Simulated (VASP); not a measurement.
Data:

```
CELL_PARAMETERS angstrom
      4.61211     0.00000     0.00000
      0.00000     4.61211     0.00000
      0.00000     0.00000     4.61211
ATOMIC_POSITIONS crystal
  Si 0.15172 0.31615 0.66856
  Si 0.65624 0.17357 0.35286
  Si 0.83533 0.82402 0.82607
  Si 0.33933 0.65253 0.15679
  Ru 0.87393 0.63847 0.38377
  Ru 0.36597 0.86495 0.63611
  Ru 0.12622 0.13657 0.10522
  Ru 0.65127 0.39374 0.87062
```

These are PBE GGA, VASP's PBE PAW potentials (set 64) (plane waves; VASP 6.6.1) values and carry that method's errors. Run with EDIFF = 1E-03, 300 eV cut-off, 4×4×4 Γ-centred mesh, Gaussian smearing of 0.050 eV, potentials Si Ru_pv.

Task: The ions are relaxed. Predict the relaxed structure.

Result: 
```
CELL_PARAMETERS angstrom
      4.61211     0.00000     0.00000
      0.00000     4.61211     0.00000
      0.00000     0.00000     4.61211
ATOMIC_POSITIONS crystal
  Si 0.15945 0.33966 0.65940
  Si 0.65923 0.16031 0.34067
  Si 0.84040 0.83955 0.84087
  Si 0.34061 0.66038 0.15908
  Ru 0.86468 0.63611 0.36446
  Ru 0.36456 0.86392 0.63556
  Ru 0.13544 0.13611 0.13565
  Ru 0.63563 0.36395 0.86430
```
Space group P2_13 (198), at a tolerance of 0.03 Å.

Task: How much energy does the relaxation gain?

Result: The energy (σ→0) changes by -140.7 meV/atom, in 10 ionic steps.

The structure is a typed RuSi crystal. In the starting cell atoms are displaced from their ideal sites. This run relaxes the ions in a fixed cell. The run is one of a series of settings (EDIFF = 1E-03, EDIFFG = -0.03, IBRION = 2, NSW = 50 against the base run), some of them coarse on purpose.
